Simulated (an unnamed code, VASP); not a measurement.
# TePtSe (1T PtSeTe monolayer) in two plane-wave programs

One calculation is typed for both programs; each brings its own data sets. How far apart do they land? Of the first pair: The structure shown is the start of the unnamed-code relaxation below; VASP solves that cell, so the two are compared at the walk's first step.

Calculated with the unnamed code; plane waves, with VASP 6.6.1 beside it; PBE.

### 1. The structure

The cell holds 3 atoms: 1 Pt, 1 Se and 1 Te. Cell: a = 3.636 Å, b = 3.636 Å, c = 16.050 Å, α = 90.0°, β = 90.0°, γ = 120.0°. As first built, before any earlier steps moved the atoms or strained the cell (in the runner's words): own sheet built from covalent radii; start for a relaxation. Vacuum lies along c.

### 2. The unnamed code: relaxation, PBE

The unnamed code runs on its default PAW (the set named soft_2) files.

The two programs are compared at the cell with which this relaxation starts, whose forces are those of its first step.

input.yaml reads:

```yaml
crystal:
  lattice:
    - [3.6358, 0.0, 0.0]
    - [-1.8179, 3.148695, 0.0]
    - [0.0, 0.0, 16.05]
  atoms:
    - { symbol: Pt, position: [0.0, 0.0, 0.50624203] }
    - { symbol: Se, position: [0.33333333, 0.66666667, 0.5918462] }
    - { symbol: Te, position: [0.66666667, 0.33333333, 0.40191178] }
kpoints:
  mp_grid: { grid: [5, 5, 1] }
scf:
  occupations: { method: fermi_dirac, width: 0.05 }
  max_iter: 100
hamiltonian:
  xc: pbe
relax:
  adjacent_minimum: "off"
  f_tol: 0.05
  max_steps: 40
  cell: { fix: [c, alpha, beta] }
```

Started as:

```
$ dft run input.yaml --threads 4 --pin off --max-ram 10240MiB --backend cpu --events-out ev --progress --plain --runs-dir out
```

Numbers of over 12 decimals in the logs are rounded to 6 here.

The program printed:

```text
Engine: dft, aarch64-unknown-linux-gnu
Pseudopotentials: kind: paw
Pseudopotential: Pt, paw, valence charge 18, recommended cutoff 420 eV (normal), Pt.paw
Pseudopotential: Se, paw, valence charge 16, recommended cutoff 420 eV (normal), Se.paw
Pseudopotential: Te, paw, valence charge 16, recommended cutoff 420 eV (normal), Te.paw
Functional definition: PBE
  parameter kappa = 0.804
  parameter beta = 0.066725
  exchange = pbe_x(kappa = kappa, mu = beta*pi^2/3)
  correlation = pbe_c(beta = beta)
Crystal: 3 atoms, lattice volume = 183.741 Å³
Basis set: ecut = 420 eV, 3581 PW (Γ), exchange–correlation on 50×50×216 points (8 copies of the dense FFT grid, shifted against one another)
Bands: 30, of which v1, the nominal top of the filled ones, is band 25 counted from 1 (24 counted from 0)
Symmetry: 6 space group operations
Space group: P3m1 (ITA 156), of the structure as read, at distance tolerance 5.7e-5 Å
k-points: 5 of 25 (time reversal used)
Non-local potential: Pt, projectors of the file, l = 0: 3, l = 1: 2, l = 2: 2, l = 3: 1
Non-local potential: Se, projectors of the file, l = 0: 2, l = 1: 2, l = 2: 3, l = 3: 1
Non-local potential: Te, projectors of the file, l = 0: 2, l = 1: 2, l = 2: 2, l = 3: 2
PAW form: soft (Blöchl's): semilocal exchange-correlation on the pseudo side does not see the compensation charge
PAW one-centre angular grid: Pt, 590 points (default); XC on 64 Gauss nodes
PAW one-centre angular grid: Se, 590 points (default); XC on 64 Gauss nodes
PAW one-centre angular grid: Te, 590 points (default); XC on 64 Gauss nodes
Initial density: superposition of atomic densities (neutral atoms: chi_scale 0, normalization atom), corrected by the library's trained network
Initial wavefunctions: pseudopotential atomic-orbital guess
Functional: x = pbe(κ = 0.804, μ = 0.219515), c = pbe(β = 0.066725)
SCF iter   1: F=—  HF=-24972.705682 eV  |F-HF|=—  |Δ(HF+E_count)|=         —  Δρ=4.19e-3  dr2=8.93e-2  ethr=1.77e-3  ⟨swp⟩=8.6  Hψ=718  notcnv=0
preconditioner: auto → LDOS  [insulator: Δε(μ)=0.289 eV  Ē_g=8.812 eV  σ=0.050 eV  W_gap=0.88  n_scr=40 (ndim 8)  ℏωp=12.8 eV  f_vac=0.600  D(μ)=0.58/eV (n_scr^D=2)  ε∞_Penn≈3.1  β→1.0]
SCF iter   2: F=—  HF=-24972.699719 eV  |F-HF|=—  |Δ(HF+E_count)|=   5.96e-3  Δρ=1.95e-3  dr2=4.10e-2  ethr=1.79e-4  ⟨swp⟩=3.2  Hψ=262  notcnv=0  defer=1
SCF iter   3: F=—  HF=-24972.696315 eV  |F-HF|=—  |Δ(HF+E_count)|=   3.40e-3  Δρ=4.47e-4  dr2=1.65e-3  ethr=8.20e-5  ⟨swp⟩=2.4  Hψ=210  notcnv=0  defer=1
SCF iter   4: F=—  HF=-24972.696240 eV  |F-HF|=—  |Δ(HF+E_count)|=   7.52e-5  Δρ=1.50e-4  dr2=7.32e-5  ethr=3.31e-6  ⟨swp⟩=2.0  Hψ=238  notcnv=0  defer=1
SCF iter   5: F=—  HF=-24972.696335 eV  |F-HF|=—  |Δ(HF+E_count)|=   9.52e-5  Δρ=4.57e-5  dr2=5.12e-6  ethr=1.46e-7  ⟨swp⟩=2.0  Hψ=220  notcnv=0  defer=1
SCF iter   6: F=—  HF=-24972.696338 eV  |F-HF|=—  |Δ(HF+E_count)|=   2.96e-6  Δρ=1.74e-5  dr2=6.48e-7  ethr=1.02e-8  ⟨swp⟩=2.0  Hψ=203  notcnv=0  defer=1
SCF iter   7: F=-24972.696339 eV  HF=-24972.696338 eV  |F-HF|=1.75e-7  |Δ(HF+E_count)|=   1.69e-7  Δρ=4.43e-6  dr2=4.45e-8  ethr=2.00e-10  ⟨swp⟩=5.2  Hψ=599  notcnv=0
SCF 1 converged in 7 iterations: F = -24972.696339 eV  dr2 = 4.45e-8
  greatest PAW one-centre occupation: 1.000 electrons in one spin orbital (limit 2), on the Pt atom at site 0 (counted from 0), in its partial waves of l = 0
relax step   1: F+E_penalty+E_count = -24972.69633866 eV  Δ(F+E_penalty+E_count) = +0.000e0 eV  max|allowed force component| = 8.706e-1 eV/Å  Δτ_max = 0.0000 Å  P = +2.058 GPa  Ω = 183.741 Å³  fix = [c, alpha, beta]  reactions: c -0.681 GPa  (7 SCF iters, dr2 threshold 1.00e-7 eV, accepted)
[...]
relax step   3: F+E_penalty+E_count = -24973.06761387 eV  Δ(F+E_penalty+E_count) = -3.386e-2 eV  max|allowed force component| = 1.796e-1 eV/Å  Δτ_max = 0.0239 Å  P = -0.352 GPa  Ω = 212.200 Å³  energy of the carried Pulay correction = -2.218e-3 eV  fix = [c, alpha, beta]  reactions: c -0.334 GPa  (8 SCF iters, dr2 threshold 3.00e-7 eV, accepted)
[...]
relax step   4: F+E_penalty+E_count = -24973.07005301 eV  Δ(F+E_penalty+E_count) = -2.439e-3 eV  max|allowed force component| = 6.683e-2 eV/Å  Δτ_max = 0.0190 Å  P = +0.047 GPa  Ω = 211.864 Å³  energy of the carried Pulay correction = -2.194e-3 eV  fix = [c, alpha, beta]  reactions: c +0.101 GPa  (6 SCF iters, dr2 threshold 3.00e-7 eV, accepted)
[...]
relax step   5: F+E_penalty+E_count = -24973.07047105 eV  Δ(F+E_penalty+E_count) = -4.180e-4 eV  max|allowed force component| = 3.845e-3 eV/Å  Δτ_max = 0.0080 Å  P = -0.002 GPa  Ω = 211.384 Å³  energy of the carried Pulay correction = -2.159e-3 eV  fix = [c, alpha, beta]  reactions: c -0.004 GPa  (5 SCF iters, dr2 threshold 2.79e-7 eV, accepted)
[...]
relax step   6: F+E_penalty+E_count = -24973.07292291 eV  Δ(F+E_penalty+E_count) = -2.452e-3 eV  max|allowed force component| = 3.617e-3 eV/Å  Δτ_max = 0.0000 Å  P = +0.007 GPa  Ω = 211.384 Å³  fix = [c, alpha, beta]  reactions: c -0.005 GPa  stress off target by 1.25e-2 GPa on what of the cell is left free  SCF on the basis re-selected at this cell (its energy is not comparable with the rows above)  (10 SCF iters)
basis re-selected at this cell: Δ(F+E_penalty+E_count) = -2.452e-3 eV, ΔP = +0.009 GPa vs the last step (what re-selecting the basis moved, of the pressure what is left beyond the Pulay correction that the steps carried, after the strain that the cell walked since its last selection, with what the two solves' SCF thresholds leave and, on support functions, any second-order correction that the steps lacked; it is no measure of the basis error at this ecutwfc). The dense FFT grid was sized anew with the basis: this SCF ran on 27×27×108 points, the steps before it on 25×25×108, so part of this shift can come from that change (see relax.cell in the input reference). [rest of the remark cut]
SCF converged after 10 iterations
Free energy (F): -24973.072923 eV
Harris-Foulkes:  -24973.072923 eV  (|F-HF|=1.82e-11)
Internal energy: -24973.072916 eV  (E = F + TS)
E sigma→0 (E₀):  -24973.072919 eV
Entropy (-TS):   -0.000007 eV (-0.002 meV/atom)
Fermi energy:    0.985747 eV
--- Per-component energies (eV) ---
  E_band       = -1433.505585
  E_kinetic    = 935.342791
  E_local      = -31036.668036  (includes V_loc(G=0)·N_el)
  E_nonlocal   = -706.233932
  E_hartree    = 15164.906867
  E_xc         = -489.676049
  E_vxc        = -504.301413  (∫ρ·V_xc dr)
  E_paw        = -16028.569745  (= ΣΔE_a)
  E_vpaw       = -451.457995  (= ΣTr[D̂ρ^β])
  E_aug_tail   = -0.000584  (compensation charges beyond the density's cutoff)
  E_ewald      = 7187.825772
  E_smearing   = -0.000007  (= −TS)
  E_closure    = -0.000000  (closes the sum)
  Σ components = -24973.072923   (vs F -24973.072923, Δ=0.00e0)
--- Forces (eV/Å), atoms counted from 1 ---
  atom   1  Pt     0.00000000    -0.00000000    -0.00361762
  atom   2  Se     0.00000000    -0.00000000     0.00050424
  atom   3  Te     0.00000000     0.00000000     0.00311204
  max |Σ_I F_I| component: 1.35e-6 eV/Å
--- Stress (GPa, compression-positive) ---
        0.012508       0.000000       0.000000
        0.000000       0.012508      -0.000000
        0.000000       0.000000      -0.005132
  P = ⅓ Tr σ = 0.0066 GPa (0.066 kbar)
--- Relaxed structure (5 steps of the walk, 5 accepted, 1 SCFs on fresh bases) ---
  F+E_penalty+E_count = -24973.07292291 eV   max|allowed force component| = 3.617e-3 eV/Å   (the final SCF, on the basis selected at the relaxed cell)
  cell:  # Å, volume = 211.3838 Å³
    - [3.899716, 1.9533720703495323e-17, 0]
    - [-1.949858, 3.377253, 0]
    - [0, 0, 16.05]
  atoms:
    - { symbol: Pt, position: [-1.2505782780607748e-18, 0, 0.502415] }
    - { symbol: Se, position: [0.333333, 0.666667, 0.582521] }
    - { symbol: Te, position: [0.666667, 0.333333, 0.415064] }
```

Run time: 6.1 s. Hardware: 4 threads of Arm Neoverse V1, shared host; peak memory 0.5 GiB.

Reading the cycles: dr2 is the Hartree energy of the density residual (eV), the measure of convergence; HF is the Harris–Foulkes estimate of the energy, which meets the free energy F at convergence.

### 3. VASP: single point, PBE, start cell, pair 1

The same cell, functional, mesh and smearing now go to VASP, with its own data sets.

Lines of VASP's logs that name or quote its potential files are left out.

INCAR reads:

```
SYSTEM = TePtSe
PREC = Accurate
ENCUT = 400
EDIFF = 1E-06
NELM = 120
ISMEAR = -1
SIGMA = 0.05
LREAL = .FALSE.
ALGO = Normal
GGA = PE
NBANDS = 17
LASPH = .TRUE.
LORBIT = 11
LWAVE = .FALSE.
LCHARG = .FALSE.
ISIF = 2
GGA_COMPAT = .FALSE.
EFERMI = MIDGAP
```

POSCAR reads:

```
TePtSe
1.0
    3.6358000000      0.0000000000      0.0000000000
   -1.8179000000      3.1486950000      0.0000000000
    0.0000000000      0.0000000000     16.0500000000
Pt Se Te
1 1 1
Direct
    0.0000000000      0.0000000000      0.5062420561
    0.3333333333      0.6666666667      0.5918462305
    0.6666666667      0.3333333333      0.4019117757
```

KPOINTS reads:

```
Automatic mesh
0
Gamma
5 5 1
0 0 0
```

The projector-augmented-wave data sets are Pt, Se and Te (PBE family, release 64).

Started as:

```
$ mpirun -np 1 vasp_std
```

The program printed:

```text
[banner, memory and clock lines left out]
running    1 mpi-ranks, on    1 nodes
 distrk:  each k-point on    1 cores,    1 groups
 distr:  one band on    1 cores,    1 groups

 POSCAR found type information on POSCAR PtSeTe
 POSCAR found :  3 types and       3 ions
 LDA part: xc-table for (Slater+PW92), standard interpolation
 POSCAR, INCAR and KPOINTS ok, starting setup
 FFT: planning ... GRIDC
 FFT: planning ... GRID_SOFT
 FFT: planning ... GRID
 WAVECAR not read
 entering main loop
       N       E                     dE             d eps       ncg     rms          rms(c)
DAV:   1     0.131538725781E+03    0.13154E+03   -0.70187E+03   170   0.810E+02
DAV:   2    -0.398007917652E+01   -0.13552E+03   -0.13076E+03   225   0.167E+02
DAV:   3    -0.139086853254E+02   -0.99286E+01   -0.98144E+01   202   0.525E+01
DAV:   4    -0.141086426545E+02   -0.19996E+00   -0.19984E+00   243   0.807E+00
DAV:   5    -0.141096615521E+02   -0.10189E-02   -0.10189E-02   217   0.582E-01    0.129E+01
DAV:   6    -0.135522960726E+02    0.55737E+00   -0.33131E+00   199   0.169E+01    0.786E+00
DAV:   7    -0.134606286529E+02    0.91667E-01   -0.10223E+00   180   0.981E+00    0.312E+00
DAV:   8    -0.134027559722E+02    0.57873E-01   -0.11394E-01   211   0.361E+00    0.664E-01
DAV:   9    -0.134012636310E+02    0.14923E-02   -0.31497E-02   209   0.116E+00    0.279E-01
DAV:  10    -0.134011704369E+02    0.93194E-04   -0.31672E-03   212   0.292E-01    0.190E-01
DAV:  11    -0.134010911716E+02    0.79265E-04   -0.80657E-04   202   0.213E-01    0.894E-02
DAV:  12    -0.134010589761E+02    0.32195E-04   -0.95601E-05   204   0.830E-02    0.360E-02
DAV:  13    -0.134010458137E+02    0.13162E-04   -0.21763E-05   203   0.299E-02    0.165E-02
DAV:  14    -0.134010615824E+02   -0.15769E-04   -0.16041E-05   175   0.173E-02    0.790E-03
DAV:  15    -0.134010896478E+02   -0.28065E-04   -0.61260E-06   188   0.103E-02    0.698E-03
DAV:  16    -0.134011132501E+02   -0.23602E-04   -0.66692E-06   200   0.893E-03    0.382E-03
DAV:  17    -0.134011348069E+02   -0.21557E-04   -0.77755E-07   160   0.521E-03    0.270E-03
DAV:  18    -0.134011481908E+02   -0.13384E-04   -0.22431E-07   154   0.224E-03    0.254E-03
DAV:  19    -0.134011595540E+02   -0.11363E-04   -0.40260E-07   153   0.227E-03    0.796E-04
DAV:  20    -0.134011606811E+02   -0.11271E-05   -0.28378E-08   164   0.632E-04    0.260E-04
DAV:  21    -0.134011612203E+02   -0.53923E-06   -0.37979E-08   136   0.542E-04
   1 F= -.13401161E+02 E0= -.13396390E+02  d E =-.954240E-02
```

Parts of OUTCAR (step 3):

```text
ion  position               nearest neighbor table
   1  0.000  0.000  0.506-   2 2.51   2 2.51   2 2.51   3 2.69   3 2.69   3 2.69
   2  0.333  0.667  0.592-   1 2.51   1 2.51   1 2.51
   3  0.667  0.333  0.402-   1 2.69   1 2.69   1 2.69

  LATTYP: Found a hexagonal cell.
 ALAT       =     3.6358000000
 C/A-ratio  =     4.4144342373

 Subroutine GETGRP returns: Found  6 space group operations
 (whereof  6 operations were pure point group operations)

The static configuration has the point symmetry C_3v.

 Found      5 irreducible k-points:

   k-points           NKPTS =      5   k-points in BZ     NKDIM =      5   number of bands    NBANDS=     17

   dimension x,y,z NGX =    24 NGY =   24 NGZ =  108
   dimension x,y,z NGXF=    48 NGYF=   48 NGZF=  216

   ENCUT  =  400.0 eV  29.40 Ry    5.42 a.u.   5.93  5.93 26.17*2*pi/ulx,y,z

   NELECT =      22.0000    total number of electrons

 k-points in reciprocal lattice and weights: Automatic mesh
   0.00000000  0.00000000  0.00000000       0.040
   0.20000000  0.00000000  0.00000000       0.240
   0.40000000  0.00000000  0.00000000       0.240
   0.20000000  0.20000000  0.00000000       0.240
   0.40000000  0.20000000  0.00000000       0.240

 average (electrostatic) potential at core
       1 -74.9721       2 -58.9193       3 -95.0451

 E-fermi :   0.0448

 k-point     1 :       0.0000    0.0000    0.0000
  band No.  band energies     occupation
    ...
      7      -3.7893      2.00000
      8      -3.0702      2.00000
      9      -1.6703      2.00000
     10      -0.0348      1.66164
     11      -0.0348      1.66164
     12       2.3561      0.00000
     13       2.3561      0.00000
     14       3.2001      0.00000
     15       4.2563      0.00000
     16       4.4836      0.00000
    ...

 k-point     2 :       0.2000    0.0000    0.0000
  band No.  band energies     occupation
    ...
      7      -3.8688      2.00000
      8      -3.2821      2.00000
      9      -1.6477      2.00000
     10      -0.9367      2.00000
     11      -0.3495      1.99925
     12       0.4638      0.00046
     13       1.8408      0.00000
     14       4.0526      0.00000
     15       4.7394      0.00000
     16       5.1591      0.00000
    ...

 k-point     3 :       0.4000    0.0000    0.0000
  band No.  band energies     occupation
    ...
      7      -3.4577      2.00000
      8      -3.3392      2.00000
      9      -2.9472      2.00000
     10      -1.9309      2.00000
     11      -1.5489      2.00000
     12       1.0772      0.00000
     13       1.7078      0.00000
     14       3.1858      0.00000
     15       4.9466      0.00000
     16       5.7122      0.00000
    ...

  Total        3.8671895      3.8671891     -0.8403772      0.0000000     -0.0000000     -0.0000000
  in kB       33.7209979     33.7209944     -7.3278950      0.0000000     -0.0000000     -0.0000000
  external PRESSURE =      20.0380324 kB  Pullay stress =       0.0000000 kB

  energy-cutoff  :      400.00
  volume of cell :      183.74
      direct lattice vectors                 reciprocal lattice vectors
     3.635800000  0.000000000  0.000000000     0.275042632  0.158795946  0.000000000
    -1.817900000  3.148695000  0.000000000     0.000000000  0.317591891  0.000000000
     0.000000000  0.000000000 16.050000000     0.000000000  0.000000000  0.062305296

 POSITION                                       TOTAL-FORCE (eV/Angst)
 -----------------------------------------------------------------------------------
      0.00000      0.00000      8.12519         0.000000     -0.000000     -0.894476
     -0.00000      2.09913      9.49913        -0.000000     -0.000000      0.223983
      1.81790      1.04956      6.45068         0.000000      0.000000      0.670493
 -----------------------------------------------------------------------------------
    total drift:                                0.000000      0.000000     -0.000094

  FREE ENERGIE OF THE ION-ELECTRON SYSTEM (eV)
  ---------------------------------------------------
  free  energy   TOTEN  =       -13.4011612203 eV

  energy  without entropy=      -13.3916188164  energy(sigma->0) =      -13.39639002

 total charge
# of ion       s       p       d       tot
------------------------------------------
    1        0.674   0.679   8.042   9.394
    2        1.474   2.263   0.058   3.796
    3        1.389   1.929   0.053   3.371
--------------------------------------------------
tot          3.537   4.871   8.153  16.561

[... 2 further parts left out ...]
```

### 4. Side by side

Known differences besides the potentials themselves: the data sets hold 50 valence electrons in the unnamed code (on its default PAW (the set named soft_2) files) and 22 in VASP; the cutoff is 420 eV in the unnamed code and 400 eV in VASP. Total energies have different zeros and are not compared.

Forces (eV/Å; atoms numbered as in POSCAR):

```
atom       unnamed x, y, z          VASP x, y, z
 Pt1  0.000, 0.000, -0.871  0.000, 0.000, -0.894
 Se2   0.000, 0.000, 0.223   0.000, 0.000, 0.224
 Te3   0.000, 0.000, 0.648   0.000, 0.000, 0.670
```

The forces differ by 11 meV/Å r.m.s., which is 2.9 % of the r.m.s. force of 0.380 eV/Å (both taken over all components). Where the cell holds vacuum, a pressure given here is an average over it and none of the material.

### 5. The unnamed code: relaxation, PBE

This run makes the geometry at which the two programs are then compared.

The structure compared here is the end of the unnamed-code relaxation.

This is the run of step 2 again, met here at its other cell.

### 6. VASP: single point, PBE, cell relaxed in part, pair 2

The same cell, functional, mesh and smearing now go to VASP, with its own data sets.

Edit INCAR of step 3 so:

```diff
@@ -2,3 +2,3 @@
 PREC = Accurate
-ENCUT = 400
+ENCUT = 500
 EDIFF = 1E-06
```

POSCAR reads:

```
TePtSe
1.0
    3.8997160777      0.0000000000      0.0000000000
   -1.9498580388      3.3772531908      0.0000000000
    0.0000000000      0.0000000000     16.0500000000
Pt Se Te
1 1 1
Direct
    0.0000000000      0.0000000000      0.5024145155
    0.3333333333      0.6666666667      0.5825214155
    0.6666666667      0.3333333333      0.4150640790
```

KPOINTS is that of step 3.

Started as:

```
$ mpirun -np 1 vasp_std
```

The program printed:

```text
[... set-up lines as in an earlier step ...]
 entering main loop
       N       E                     dE             d eps       ncg     rms          rms(c)
DAV:   1     0.143733178952E+03    0.14373E+03   -0.77374E+03   170   0.946E+02
DAV:   2    -0.144932153683E+01   -0.14518E+03   -0.13921E+03   234   0.169E+02
DAV:   3    -0.142946495843E+02   -0.12845E+02   -0.12792E+02   210   0.594E+01
DAV:   4    -0.145116168897E+02   -0.21697E+00   -0.21690E+00   251   0.861E+00
[...]
DAV:  19    -0.137784349332E+02   -0.74865E-05   -0.29041E-07   153   0.164E-03    0.649E-04
DAV:  20    -0.137784363786E+02   -0.14453E-05   -0.32205E-08   171   0.856E-04    0.223E-04
DAV:  21    -0.137784372344E+02   -0.85588E-06   -0.27895E-08   154   0.530E-04
   1 F= -.13778437E+02 E0= -.13778433E+02  d E =-.796679E-05
```

Parts of OUTCAR (step 6):

```text
  Total       -0.0564920     -0.0564920     -0.0643876     -0.0000000      0.0000000     -0.0000000
  in kB       -0.4281796     -0.4281796     -0.4880242     -0.0000000      0.0000000     -0.0000000
  external PRESSURE =      -0.4481278 kB  Pullay stress =       0.0000000 kB

 POSITION                                       TOTAL-FORCE (eV/Angst)
 -----------------------------------------------------------------------------------
      0.00000      0.00000      8.06375         0.000000      0.000000     -0.020736
     -0.00000      2.25150      9.34947         0.000000     -0.000000     -0.007226
      1.94986      1.12575      6.66178        -0.000000      0.000000      0.027962
 -----------------------------------------------------------------------------------
    total drift:                               -0.000000     -0.000000     -0.000237

  FREE ENERGIE OF THE ION-ELECTRON SYSTEM (eV)
  ---------------------------------------------------
  free  energy   TOTEN  =       -13.7784372344 eV

  energy  without entropy=      -13.7784292676  energy(sigma->0) =      -13.77843325

[... 1 part as in an earlier step ...]

[... 2 further parts left out ...]
[key lines of the parts left out:]
E-fermi :  -0.8796
```

(Continued in part 2 of 2.)

[Lines on the potential files, build, host, timing and source positions are cut from VASP's logs without a mark.]

[Logs are printed without paths, hosts, clocks, repeated set-up lines and the standing remarks that a program may print on its own settings, such as how far it seeks lower states.]

[Hosts, paths, dates, database ids (printed as entryN), source tags and the programs' standing remarks are cut or masked in the printed files.]

[VASP runs that did not converge can be left out without a line of their own.]
